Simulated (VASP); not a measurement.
# TeAs (F-43m) in VASP: further runs

Runs on TeAs. Level: PBE. Tasks: relaxation of cell and atoms.

All numbers are computed with VASP 6.6.1; they aren't measurements. Logs are shortened: lines on timing, memory, paths and dates and some standing lists are left out, and cuts for length are marked.

### 1 The cell of the first run

It takes space group F-43m (No. 216, cubic). Conventional cell: a = 6.622 Å, b = 6.622 Å, c = 6.622 Å, α = 90.00°, β = 90.00°, γ = 90.00°. Within 3.8 Å of Te (site symmetry -43m) lie 4 As at 2.87 Å. As (site symmetry -43m) has 4 Te at 2.87 Å within 3.8 Å.

### 2 Relaxation of cell and atoms, PBE

Contents of INCAR:

```
PREC     = Accurate       # precision mode
ENCUT    = 500            # plane-wave cutoff, eV
EDIFF    = 1E-7           # SCF threshold, eV
ISMEAR   = -1             # smearing method
SIGMA    = 0.05           # smearing width, eV
LREAL    = False          # projectors in reciprocal space
LASPH    = True           # aspherical terms in the spheres
NELM     = 120            # most SCF steps
ALGO     = Normal         # electronic algorithm
ISIF     = 3              # what is computed and relaxed
LWAVE    = False          # write WAVECAR
LCHARG   = False          # write CHGCAR
GGA      = PE             # functional
IBRION   = 2              # ionic algorithm
NSW      = 80             # ionic steps
EDIFFG   = -0.01          # ionic threshold
GGA_COMPAT= False        
NELMIN   = 4
```

Contents of KPOINTS:

```
regular mesh
0
Gamma
  7 7 7
```

Contents of POSCAR:

```
TeAs
1.0
    0.0000000000      3.3111252972      3.3111252972
    3.3111252972      0.0000000000      3.3111252972
    3.3111252972      3.3111252972      0.0000000000
Te As
1 1
Direct
    0.0000000000      0.0000000000      0.0000000000
    0.2500000000      0.2500000000      0.2500000000
```

Potentials or basis: VASP PAW PBE potentials, release 64 (Te, As).

Command:

```
$ cat potpaw_PBE.64/Te/POTCAR potpaw_PBE.64/As/POTCAR > POTCAR
$ mpirun -np 1 vasp_std > vasp.out
```

OUTCAR:

```text
PREC = Accurate
   ENCUT = 500
   EDIFF = 1E-7
   ISMEAR = -1
   LREAL = False
   LASPH = True
   NELM = 120
   ISIF = 3
   GGA = PE
   IBRION = 2
   NSW = 80
   EDIFFG = -0.01
   NELMIN = 4

 ion  position               nearest neighbor table
   1  0.000  0.000  0.000-   2 2.87   2 2.87   2 2.87   2 2.87
   2  0.250  0.250  0.250-   1 2.87   1 2.87   1 2.87   1 2.87

  LATTYP: Found a face centered cubic cell.
 ALAT       =     6.6222505944

  Lattice vectors:

 A1 = (   0.0000000000,   3.3111252972,   3.3111252972)
 A2 = (   3.3111252972,   0.0000000000,   3.3111252972)
 A3 = (   3.3111252972,   3.3111252972,   0.0000000000)

Analysis of symmetry for initial positions (statically):
=====================================================================
 Subroutine PRICEL returns:
 Original cell was already a primitive cell.

 Routine SETGRP: Setting up the symmetry group for a
 face centered cubic supercell.

 Subroutine GETGRP returns: Found 24 space group operations
 (whereof 24 operations were pure point group operations)
 out of a pool of 48 trial point group operations.

The static configuration has the point symmetry T_d .

Analysis of symmetry for dynamics (positions and initial velocities):
=====================================================================
 Subroutine PRICEL returns:
 Original cell was already a primitive cell.

 Routine SETGRP: Setting up the symmetry group for a
 face centered cubic supercell.

 Subroutine GETGRP returns: Found 24 space group operations
 (whereof 24 operations were pure point group operations)
 out of a pool of 48 trial point group operations.

The dynamic configuration has the point symmetry T_d .

 Subroutine INISYM returns: Found 24 space group operations
 (whereof 24 operations are pure point group operations),
 and found     1 'primitive' translations

----------------------------------------------------------------------------------------

                                     Primitive cell

  volume of cell :      72.6034

  direct lattice vectors                    reciprocal lattice vectors
     0.000000000  3.311125297  3.311125297    -0.151006064  0.151006064  0.151006064
     3.311125297  0.000000000  3.311125297     0.151006064 -0.151006064  0.151006064
     3.311125297  3.311125297  0.000000000     0.151006064  0.151006064 -0.151006064

  length of vectors
     4.682638302  4.682638302  4.682638302     0.261550176  0.261550176  0.261550176

  position of ions in fractional coordinates (direct lattice)
     0.000000000  0.000000000  0.000000000
     0.250000000  0.250000000  0.250000000

  ion indices of the primitive-cell ions
   primitive index   ion index
                 1           1
                 2           2

----------------------------------------------------------------------------------------

 KPOINTS: regular mesh

Automatic generation of k-mesh.
 Grid dimensions read from file:
 generate k-points for:    7    7    7

 Generating k-lattice:

  Cartesian coordinates                     Fractional coordinates (reciprocal lattice)
    -0.021572295  0.021572295  0.021572295     0.142857143  0.000000000  0.000000000
     0.021572295 -0.021572295  0.021572295     0.000000000  0.142857143  0.000000000
     0.021572295  0.021572295 -0.021572295     0.000000000  0.000000000  0.142857143

  Length of vectors
     0.037364311  0.037364311  0.037364311

  Shift w.r.t. Gamma in fractional coordinates (k-lattice)
     0.000000000  0.000000000  0.000000000

 Subroutine IBZKPT returns following result:
 ===========================================

 Found     20 irreducible k-points:

 Following reciprocal coordinates:
            Coordinates               Weight
  0.000000  0.000000  0.000000      1.000000
  0.142857  0.000000  0.000000      8.000000
  0.285714  0.000000  0.000000      8.000000
  0.428571  0.000000  0.000000      8.000000
  0.142857  0.142857  0.000000      6.000000
  0.285714  0.142857  0.000000     24.000000
[... 12 lines left out ...]
 -0.428571  0.428571  0.142857     24.000000
 -0.285714  0.428571  0.142857     24.000000
   k-points           NKPTS =     20   k-points in BZ     NKDIM =     20   number of bands    NBANDS=      9
   number of dos      NEDOS =    301   number of ions     NIONS =      2
   total plane-waves  NPLWV =  46656
   dimension x,y,z NGX =    36 NGY =   36 NGZ =   36
   dimension x,y,z NGXF=    72 NGYF=   72 NGZF=   72
   ions per type =               1   1
   NGX,Y,Z   is equivalent  to a cutoff of  12.78, 12.78, 12.78 a.u.
   NGXF,Y,Z  is equivalent  to a cutoff of  25.56, 25.56, 25.56 a.u.
 SYSTEM =  unknown system
   PREC   = accura    normal or accurate (medium, high low for compatibility)
   ISTART =      0    job   : 0-new  1-cont  2-samecut
   ICHARG =      2    charge: 1-file 2-atom 10-const
   ISPIN  =      1    spin polarized calculation?
   LNONCOLLINEAR =      F non collinear calculations
   LSORBIT =      F    spin-orbit coupling
   LASPH  =      T    aspherical Exc in radial PAW
   ENCUT  =  500.0 eV  36.75 Ry    6.06 a.u.   8.54  8.54  8.54*2*pi/ulx,y,z
   NELM   =    120;   NELMIN=  4; NELMDL= -5     # of ELM steps
   EDIFF  = 0.1E-06   stopping-criterion for ELM
   LREAL  =      F    real-space projection
   EDIFFG = -.1E-01   stopping-criterion for IOM
   NSW    =     80    number of steps for IOM
   IBRION =      2    ionic relax: 0-MD 1-quasi-New 2-CG
   NFREE  =      1    steps in history (QN), initial steepest desc. (CG)
   ISIF   =      3    stress and relaxation
   ISYM   =      2    0-nonsym 1-usesym 2-fastsym
   POTIM  = 0.5000    time-step for ionic-motion
   TEBEG  =    0.0;   TEEND  =   0.0 temperature during run
   PSTRESS=    0.0 pullay stress
   NELECT =      11.0000    total number of electrons
   NUPDOWN=      -1.0000    fix difference up-down
   EMIN   =  10.00;   EMAX   =-10.00  energy-range for DOS
   EFERMI =   0.00;   METHOD = LEGACY
   ISMEAR =    -1;   SIGMA  =   0.05  broadening in eV -4-tet -1-fermi 0-gaus
   EFERMI_NEDOS =   21; number of points for ismear=-14 and -15
   IALGO  =     38    algorithm
   IMIX   =      4    mixing-type and parameters
     AMIX     =   0.40;   BMIX     =  1.00
     AMIX_MAG =   1.60;   BMIX_MAG =  1.00
  volume/ion in A,a.u.               =      36.30       244.98
  Fermi-wavevector in a.u.,A,eV,Ry     =   0.872744  1.649247 10.363310  0.761682
  Thomas-Fermi vector in A             =   1.992036
   LORBIT       =      0    0 simple, 1 ext, 2 COOP (PROOUT), +10 PAW based schemes
   GGA     = PE    functional components
   LHFCALC =     F    Hartree Fock is set to
   AEXX    =    0.0000 exact exchange contribution
   IVDW    =     0    specifies the selected vdW correction
   LEPSILON=     F    determine dielectric tensor
   LRPA    =     F    only Hartree local field effects (RPA)
 conjugate gradient relaxation of ions
 non-spin polarized calculation
  energy-cutoff  :      500.00
  volume of cell :       72.60
 maximum number of plane-waves:      1868
 NGX is ok and might be reduce to    36
   NGX = 17   NGY = 17   NGZ = 17

 number of electron      11.0000000 magnetization

 Free energy of the ion-electron system (eV)
  ---------------------------------------------------
  ext. energy  EPLUGINS =         0.00000000
  ---------------------------------------------------
  free energy    TOTEN  =        -7.02534001 eV

  energy without entropy =       -7.01145598  energy(sigma->0) =       -7.01839800

 E-fermi :   3.7451     XC(G=0):  -8.1296

 val. band max:        3.7110190314   @ k =  -0.1429   0.1429   0.0000
 cond. band min:       3.7615444624   @ k =  -0.1429   0.1429   0.0000
 fundamental gap:      0.0505254310
 Fermi energy:         3.7451016212

 k-point     1 :       0.0000    0.0000    0.0000
  band No.  band energies     occupation
      1      -9.9334      2.00000
      2      -4.1119      2.00000
      3       0.7405      2.00000
      4       0.7405      2.00000
      5       0.7405      2.00000
      6       3.3139      1.99964
      7       3.3139      1.99964
      8       3.3139      1.99964
      9       7.4922      0.00000

 k-point     2 :       0.1429    0.0000    0.0000
  band No.  band energies     occupation
      1      -9.7952      2.00000
      2      -4.5558      2.00000
      3       0.5553      2.00000
      4       0.5553      2.00000
      5       0.6909      2.00000
      6       3.5939      1.90727
      7       3.5939      1.90727
      8       3.6549      1.71716
      9       8.1336      0.00000

 k-point     3 :       0.2857    0.0000    0.0000
  band No.  band energies     occupation
      1      -9.4175      2.00000
      2      -5.5015      2.00000
      3       0.2340      2.00000
      4       0.2340      2.00000
      5       0.4404      2.00000
      6       4.0852      0.00222
      7       4.0852      0.00222
      8       4.7794      0.00000
      9       9.0228      0.00000

 k-point     4 :       0.4286    0.0000    0.0000
  band No.  band energies     occupation
      1      -8.9854      2.00000
      2      -6.3133      2.00000
      3       0.0303      2.00000
      4       0.0303      2.00000
      5       0.2185      2.00000
      6       4.3631      0.00001
      7       4.3631      0.00001
      8       6.1321      0.00000
      9       9.2286      0.00000
[... 157 lines left out ...]
 k-point    18 :      -0.4286    0.2857    0.1429
  band No.  band energies     occupation
      1      -8.6193      2.00000
      2      -6.7889      2.00000
      3      -1.1419      2.00000
      4      -0.4426      2.00000
      5       2.0298      2.00000
      6       3.9206      0.05801
      7       5.3118      0.00000
      8       5.6258      0.00000
      9       8.7692      0.00000

 k-point    19 :      -0.4286    0.4286    0.1429
  band No.  band energies     occupation
      1      -8.3155      2.00000
      2      -7.1654      2.00000
      3      -1.0339      2.00000
      4      -0.8242      2.00000
      5       2.4504      2.00000
      6       3.1011      1.99999
      7       5.7506      0.00000
      8       6.1497      0.00000
      9       9.0814      0.00000

 k-point    20 :      -0.2857    0.4286    0.1429
  band No.  band energies     occupation
      1      -8.1867      2.00000
      2      -7.3120      2.00000
      3      -1.2571      2.00000
      4      -0.7806      2.00000
      5       2.5539      2.00000
      6       3.8299      0.30991
      7       5.5370      0.00000
      8       5.6646      0.00000
      9       8.5599      0.00000

------------------------ aborting loop because EDIFF is reached ----------------------------------------

  FORCE on cell =-STRESS in cart. coord.  units (eV):
  Direction    XX          YY          ZZ          XY          YZ          ZX
  --------------------------------------------------------------------------------------
  -------------------------------------------------------------------------------------
  Total        0.0096090      0.0096090      0.0096090      0.0000000      0.0000000      0.0000000
  in kB        0.2120466      0.2120466      0.2120466      0.0000000      0.0000000      0.0000000
  external PRESSURE =       0.2120466 kB  Pullay stress =       0.0000000 kB

 VOLUME and BASIS-vectors are now :
 -----------------------------------------------------------------------------
  energy-cutoff  :      500.00
  volume of cell :       72.60
      direct lattice vectors                 reciprocal lattice vectors
     0.000000000  3.311125297  3.311125297    -0.151006064  0.151006064  0.151006064
     3.311125297  0.000000000  3.311125297     0.151006064 -0.151006064  0.151006064
     3.311125297  3.311125297  0.000000000     0.151006064  0.151006064 -0.151006064

 POSITION                                       TOTAL-FORCE (eV/Angst)
 -----------------------------------------------------------------------------------
      0.00000      0.00000      0.00000        -0.000000      0.000000     -0.000000
      1.65556      1.65556      1.65556         0.000000     -0.000000      0.000000
 -----------------------------------------------------------------------------------
    total drift:                               -0.000000     -0.000000     -0.000000

  FREE ENERGIE OF THE ION-ELECTRON SYSTEM (eV)
  ---------------------------------------------------
  free  energy   TOTEN  =        -7.0253400143 eV

  energy  without entropy=       -7.0114559824  energy(sigma->0) =       -7.01839800

 reached required accuracy - stopping structural energy minimisation
```

Wall time 14 s (1 thread of Intel Xeon 8481C, shared host); peak memory 0.21 GiB.

What came out:

```yaml
Free_energy: -7.0253 eV
Pressure_after_relaxing: 0.0 GPa
Band_gap_on_the_k_mesh: zero (an odd number of electrons rules out a gap without spin polarisation)
```

Final structure:
```
Te As
1.0
     0.00000    3.31113    3.31113
     3.31113    0.00000    3.31113
     3.31113    3.31113    0.00000
Te As
1 1
Direct
  0.00000 0.00000 0.00000
  0.25000 0.25000 0.25000
```

Levels at points of the mesh, in eV from the Fermi level:
| k point | band 3 | band 4 | band 5 | band 6 | band 7 | band 8 | band 9 |
| --- | --- | --- | --- | --- | --- | --- | --- |
| (0.00, 0.00, 0.00) | -3.00 | -3.00 | -3.00 | -0.43 | -0.43 | -0.43 | 3.75 |

Caveat: the relaxation stopped at its first step, so nothing moved; spin-orbit coupling is left out, which moves the levels of the heavy elements; an odd number of electrons without spin polarisation forces a metal; a magnetic or distorted state may lie lower.

### 3 Relaxation of cell and atoms, PBE

This run uses another cell than the first one, of 31.86 Å³/atom.

Contents of INCAR:

```
PREC = Accurate ; ENCUT = 500
EDIFF = 1E-7 ; ISMEAR = -1
SIGMA = 0.05 ; LREAL = False
LASPH = True ; NELM = 120
ALGO = Normal ; ISIF = 3
LWAVE = False ; LCHARG = False
GGA = PE ; IBRION = 2
NSW = 80 ; EDIFFG = -0.01
GGA_COMPAT = False ; NELMIN = 4
```

KPOINTS is that of step 2.

Contents of POSCAR:

```
TeAs
1.0
    0.0000000000      3.1700000000      3.1700000000
    3.1700000000      0.0000000000      3.1700000000
    3.1700000000      3.1700000000      0.0000000000
Te As
1 1
Direct
    0.0000000000      0.0000000000      0.0000000000
    0.2500000000      0.2500000000      0.2500000000
```

Potentials or basis: VASP PAW PBE potentials, release 64 (Te, As).

Command:

```
$ cat potpaw_PBE.64/Te/POTCAR potpaw_PBE.64/As/POTCAR > POTCAR
$ mpirun -np 1 vasp_std > vasp.out
```

It took 31 s on 1 thread of Intel Xeon Platinum 8375C at 2.90GHz (Ice Lake), shared host; peak memory 0.22 GiB.

The run converged. Its results:

```yaml
Free_energy: -7.0251 eV
Relaxed_volume: 36.29 Å³/atom
Relaxed_cell: a = 4.682 Å, b = 4.682 Å, c = 4.682 Å, α = 60.00°, β = 60.00°, γ = 60.00°
Space_group_after_relaxing_to_0.1_Å: F-43m (No. 216)
Energy_gained_by_relaxing: 78.4 meV/atom
Ionic_steps: 3
Pressure_after_relaxing: 0.0 GPa
Band_gap_on_the_k_mesh: zero (an odd number of electrons rules out a gap without spin polarisation)
```

Step by step:
```
step  energy change (eV)  largest force (eV/Å)  pressure (GPa)  volume (Å³)
   1              0.0000                0.0000            6.36        63.71
   2             -0.1400                0.0000           -1.48        76.10
   3             -0.1567                0.0000            0.03        72.58
```

Final structure:
```
Te As
1.0
     0.00000    3.31081    3.31081
     3.31081    0.00000    3.31081
     3.31081    3.31081    0.00000
Te As
1 1
Direct
  0.00000 0.00000 0.00000
  0.25000 0.25000 0.25000
```

Levels at points of the mesh, in eV from the Fermi level:
| k point | band 2 | band 3 | band 4 | band 5 | band 6 | band 7 | band 8 | band 9 |
| --- | --- | --- | --- | --- | --- | --- | --- | --- |
| (0.00, 0.00, 0.00) | -7.86 | -3.01 | -3.01 | -3.01 | -0.43 | -0.43 | -0.43 | 3.75 |

Caveat: spin-orbit coupling is left out, which moves the levels of the heavy elements; an odd number of electrons without spin polarisation forces a metal; a magnetic or distorted state may lie lower.

The gap in the log of VASP goes by the Fermi energy; the results here count the filled bands.